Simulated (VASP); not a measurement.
Consider the following.

```
CuZr
1.0
    3.25266     0.00000     0.00000
    0.00000     3.25266     0.00000
    0.00000     0.00000     3.25266
Zr Cu
1 1
Direct
  0.50000   0.50000   0.50000
  0.00000   0.00000   0.00000
```

These are PBE GGA, VASP's PBE PAW potentials (set 64) (plane waves; VASP) values and carry that method's errors. Settings: 400 eV cut-off, 7×7×7 Γ-centred mesh, first-order Methfessel-Paxton smearing of 0.10 eV, potentials Zr_sv Cu.

Task: What does the run give for the energy per atom (σ→0), pressure?

Result: 
- energy per atom (σ→0) = -6.225 eV/atom
- pressure = 2.71 GPa

The structure comes from a computed database's ZrCu entry (Pm-3m); how it stands against other phases isn't given here. The cell was not relaxed at this level. The run is one of a series of settings (KPOINTS 7×7×7 Γ-centred mesh against the base run), some of them coarse on purpose. The electron count is odd and the run is not spin-polarised, which forces a metal.
